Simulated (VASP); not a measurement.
Method: PBE GGA, VASP's PBE PAW potentials (set 64) (plane waves; VASP).

Input for VASP

KPOINTS:
```
K-points
0
G
  6 6 6
0 0 0
```

File POSCAR:
```
Fe
1
   -1.4131970000     1.4131970000     1.4131970000
    1.4131970000    -1.4131970000     1.4131970000
    1.4131970000     1.4131970000    -1.4131970000
Fe
1
Direct
  0.0000000000   0.0000000000   0.0000000000
```

### INCAR
```
! general
SYSTEM =Fe
PREC   =Accurate
ENCUT  =300
LREAL  =.False.
LASPH  =.True.

! electronic loop
EDIFF  =1E-6
NELM   =100
ALGO   =Normal
LMAXMIX=4

! smearing
ISMEAR =-1
SIGMA  =0.1

! functional
GGA    =PE

! spin
ISPIN  =2

! ions
ISIF   =2

! output
LWAVE  =.False.
LCHARG =.False.
LORBIT =11
```

POTCAR, in this order: Fe (PBE.64 set). Program: vasp_std. The INCAR's line for the spin-polarised start is left out here.

The resulting files:

OSZICAR:
```
       N       E                     dE             d eps       ncg     rms          rms(c)
DAV:   1     0.107628878583E+02    0.10763E+02   -0.32431E+03   704   0.683E+02
DAV:   2    -0.843739642184E+01   -0.19200E+02   -0.17714E+02   658   0.102E+02
DAV:   3    -0.871298896727E+01   -0.27559E+00   -0.27511E+00   714   0.153E+01
DAV:   4    -0.871401658770E+01   -0.10276E-02   -0.10275E-02   684   0.840E-01
DAV:   5    -0.871402401874E+01   -0.74310E-05   -0.74309E-05   684   0.676E-02    0.126E+01
DAV:   6    -0.834082256443E+01    0.37320E+00   -0.97270E+00   686   0.444E+01    0.505E+00
DAV:   7    -0.831078731522E+01    0.30035E-01   -0.43504E-01   698   0.915E+00    0.299E+00
DAV:   8    -0.830269825549E+01    0.80891E-02   -0.47060E-03   730   0.522E-01    0.134E+00
DAV:   9    -0.829650460116E+01    0.61937E-02   -0.52773E-03   808   0.493E-01    0.168E-01
DAV:  10    -0.829652645589E+01   -0.21855E-04   -0.55831E-04   682   0.216E-01    0.583E-02
DAV:  11    -0.829654748088E+01   -0.21025E-04   -0.32740E-05   694   0.658E-02    0.335E-02
DAV:  12    -0.829655398364E+01   -0.65028E-05   -0.28465E-06   568   0.176E-02    0.237E-02
DAV:  13    -0.829654935954E+01    0.46241E-05   -0.24979E-06   546   0.158E-02    0.946E-03
DAV:  14    -0.829654994983E+01   -0.59028E-06   -0.29336E-07   320   0.740E-03
   1 F= -.82965499E+01 E0= -.82887983E+01  d E =-.155034E-01  mag=     2.2131
```

OUTCAR:
```
------------------------ aborting loop because EDIFF is reached ----------------------------------------
  FORCE on cell =-STRESS in cart. coord.  units (eV):
  Direction    XX          YY          ZZ          XY          YZ          ZX
  --------------------------------------------------------------------------------------
  Total        0.0458112      0.0458112      0.0458112      0.0000000     -0.0000000      0.0000000
  in kB        6.5015132      6.5015132      6.5015132      0.0000000     -0.0000000      0.0000000
  external PRESSURE =       6.5015132 kB  Pullay stress =       0.0000000 kB
  volume of cell :       11.29
      direct lattice vectors                 reciprocal lattice vectors
    -1.413197000  1.413197000  1.413197000     0.000000000  0.353807714  0.353807714
     1.413197000 -1.413197000  1.413197000     0.353807714  0.000000000  0.353807714
     1.413197000  1.413197000 -1.413197000     0.353807714  0.353807714  0.000000000
 POSITION                                       TOTAL-FORCE (eV/Angst)
 -----------------------------------------------------------------------------------
      0.00000      0.00000      0.00000        -0.000000      0.000000     -0.000000
 -----------------------------------------------------------------------------------
    total drift:                               -0.000000     -0.000000     -0.000000
  FREE ENERGIE OF THE ION-ELECTRON SYSTEM (eV)
  ---------------------------------------------------
  free  energy   TOTEN  =        -8.2965499498 eV

  energy  without entropy=       -8.2810465589  energy(sigma->0) =       -8.28879825

 total charge

# of ion       s       p       d       tot
------------------------------------------
    1        0.490   0.539   6.250   7.278

 magnetization (x)

# of ion       s       p       d       tot
------------------------------------------
    1       -0.016  -0.054   2.279   2.209
```
(Selected blocks of OUTCAR.)

File OUTCAR:
```
 val. band max:        5.7202298091   @ k =  -0.3333   0.5000   0.1667

 cond. band min:       6.0470381169   @ k =   0.5000   0.5000   0.5000


 Fermi energy:         5.9458045825

 spin component 1

 k-point     1 :       0.0000    0.0000    0.0000
  band No.  band energies     occupation
      1      -2.5816      1.00000
      2       3.5997      1.00000
      3       3.5997      1.00000
      4       3.5997      1.00000
      5       4.8477      0.99998
      6       4.8477      0.99998
      7      30.9712      0.00000
      8      30.9712      0.00000
      9      30.9712      0.00000
     10      36.1510      0.00000

 k-point     2 :       0.1667    0.0000    0.0000
  band No.  band energies     occupation
      1      -1.4739      1.00000
      2       3.3106      1.00000
      3       3.5258      1.00000
      4       4.1955      1.00000
      5       4.6591      1.00000
      6       4.8764      0.99998
      7      25.7093      0.00000
      8      29.0433      0.00000
      9      30.3831      0.00000
     10      32.7483      0.00000

 k-point     3 :       0.3333    0.0000    0.0000
  band No.  band energies     occupation
      1       0.6522      1.00000
      2       2.7637      1.00000
      3       3.9375      1.00000
      4       4.8277      0.99999
      5       4.9725      0.99994
      6       5.5414      0.98278
      7      18.0125      0.00000
      8      25.6602      0.00000
      9      28.1111      0.00000
     10      29.7287      0.00000

 k-point     4 :       0.5000    0.0000    0.0000
  band No.  band energies     occupation
      1       0.9541      1.00000
      2       2.5042      1.00000
      3       4.9090      0.99997
      4       5.0407      0.99988
      5       6.3207      0.02300
      6       6.4083      0.00971
      7      13.3217      0.00000
      8      24.3084      0.00000
      9      26.2125      0.00000
     10      29.5089      0.00000
...
```

At this cut-off the stress carries a Pulay error, which pulls relaxed volumes low.  The run has a spin-polarised start.

The structure comes from a computed database's Fe entry; how it stands against other phases isn't given here. The cell was not relaxed at this level. The k-mesh is coarse (spacing up to 0.52 per Å, 2π included), so the numbers may not be converged in it. Iron is a metal: the apparent gap between the printed valence band maximum and conduction band minimum only comes from the few k-points. The run is one of a series of settings (KPOINTS 6×6×6 Γ-centred mesh against the base run), some of them coarse on purpose.
